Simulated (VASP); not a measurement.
Here is the system:

```
FeNi3
1.0
    3.48418     0.00000     0.00000
    0.00000     3.48418     0.00000
    0.00000     0.00000     3.48418
Fe Ni
1 3
Direct
  0.00000   0.00000   0.00000
  0.00000   0.50000   0.50000
  0.50000   0.00000   0.50000
  0.50000   0.50000   0.00000
```
Starting moments (μB, in the order of the record's atoms Fe Ni Ni Ni): 2.8 0.6 0.6 0.6.

All values below come from PBEsol GGA, VASP's PBE PAW potentials (set 64) (plane waves; VASP). Numerical set-up: 480 eV cut-off, 12×12×12 Γ-centred mesh, first-order Methfessel-Paxton smearing of 0.10 eV, potentials Fe Ni.

Each row applies one change to this cell, which was relaxed at other settings and keeps the small stress of the first row; at a fixed cut-off the stress holds a Pulay part, so it need not integrate to ΔE exactly. Stress is in GPa, positive when the cell is compressed.

| change | ΔE (meV/atom) | σxx | σyy | σzz | largest shear component, with its sign (GPa) | largest force (eV/Å) | moment (μB) |
|---|---|---|---|---|---|---|---|
| none | 0.0 | 0.79 | 0.79 | 0.79 | 0.00 | 0.000 | 4.75 |
| biaxial strain of +0.5 % in the xy plane | 0.3 | -1.66 | -1.66 | -1.02 | 0.00 | 0.000 | 4.76 |
| biaxial strain of -1.0 % in the xy plane | 4.5 | 6.11 | 6.11 | 4.67 | 0.00 | 0.000 | 4.73 |
| biaxial strain of +1.5 % in the xy plane | 5.4 | -6.15 | -6.15 | -4.33 | 0.00 | 0.000 | 4.77 |
| biaxial strain of -1.5 % in the xy plane | 9.4 | 8.99 | 8.99 | 6.71 | 0.00 | 0.000 | 4.71 |
| biaxial strain of +2.0 % in the xy plane | 10.2 | -8.23 | -8.23 | -5.86 | 0.00 | 0.000 | 4.77 |
| biaxial strain of -2.0 % in the xy plane | 16.2 | 12.02 | 12.02 | 8.81 | 0.00 | 0.000 | 4.70 |
| biaxial strain of +2.5 % in the xy plane | 16.4 | -10.14 | -10.14 | -7.28 | 0.00 | 0.000 | 4.78 |
| biaxial strain of -2.5 % in the xy plane | 25.0 | 15.23 | 15.23 | 11.03 | 0.00 | 0.000 | 4.69 |
| biaxial strain of +3.0 % in the xy plane | 23.9 | -11.96 | -11.96 | -8.65 | 0.00 | 0.000 | 4.78 |
| biaxial strain of -3.0 % in the xy plane | 35.9 | 18.65 | 18.65 | 13.38 | 0.00 | 0.000 | 4.67 |

Failed runs are left out, and for metals the shear rows, which the mesh's noise covers.

The compound is Ni3Fe in the L1_2 structure. The spin order is the one that the start imposed; others were not tried in this run.
